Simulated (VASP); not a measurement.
An input for Quantum ESPRESSO's pw.x (written as the equivalent of a VASP run, and not itself run):

```
&CONTROL
  calculation = 'scf'
  pseudo_dir = './pseudo'
  outdir = './out'
  tprnfor = .true.
  tstress = .true.
/
&SYSTEM
  ibrav = 0
  nat = 2
  ntyp = 2
  ecutwfc = 92
  occupations = 'smearing'
  smearing = 'methfessel-paxton'
  degauss = 0.00735
  input_dft = 'pbe'
/
&ELECTRONS
  conv_thr = 7.3e-09
  electron_maxstep = 100
/
ATOMIC_SPECIES
  Cu 63.546 Cu.upf
  Au 196.967 Au.upf
CELL_PARAMETERS angstrom
     2.8379165    0.0000000    0.0141896
     0.0000000    2.8379165    0.0000000
     0.0186036   -0.0000000    3.7207261
ATOMIC_POSITIONS crystal
  Cu   0.0000000  0.0000000  0.0000000
  Au   0.5000000  0.5000000  0.5000000
K_POINTS automatic
  12 12 10 0 0 0
```

### Question
Translate this input to VASP (INCAR, KPOINTS, POSCAR, choice of POTCAR).

### Answer
Several could match; the one computed here: 
File KPOINTS:
```
kpoints
0
Gamma
 12 12 10
```

File POSCAR:
```
CuAu
1.0
  2.8379164734   0.0000000000   0.0141895824
  0.0000000000   2.8379164734   0.0000000000
  0.0186036306   0.0000000000   3.7207261260
Cu Au
1 1
direct
  0.0000000000   0.0000000000   0.0000000000
  0.5000000000   0.5000000000   0.5000000000
```

INCAR:
```
ALGO  =  Normal
EDIFF  =  1E-7
ENCUT  =  480
GGA  =  PE
ISIF  =  2
ISMEAR  =  1
LASPH  =  T
LCHARG  =  F
LMAXMIX  =  6
LREAL  =  F
LWAVE  =  F
NELM  =  100
PREC  =  Accurate
SIGMA  =  0.1
SYSTEM  =  CuAu
```

POTCAR, in this order: Cu Au (PBE.64 set). Program: vasp_std.

What does not carry over: the potentials are each code's own (VASP's PAW set, PseudoDojo norm-conserving files in pw.x), so ENCUT and ecutwfc are chosen apart and not converted; conv_thr bounds pw.x's estimated SCF error, while EDIFF bounds the energy change between steps.

The compound is CuAu in the L1_0 structure. This cell was strained or had an atom moved on purpose.
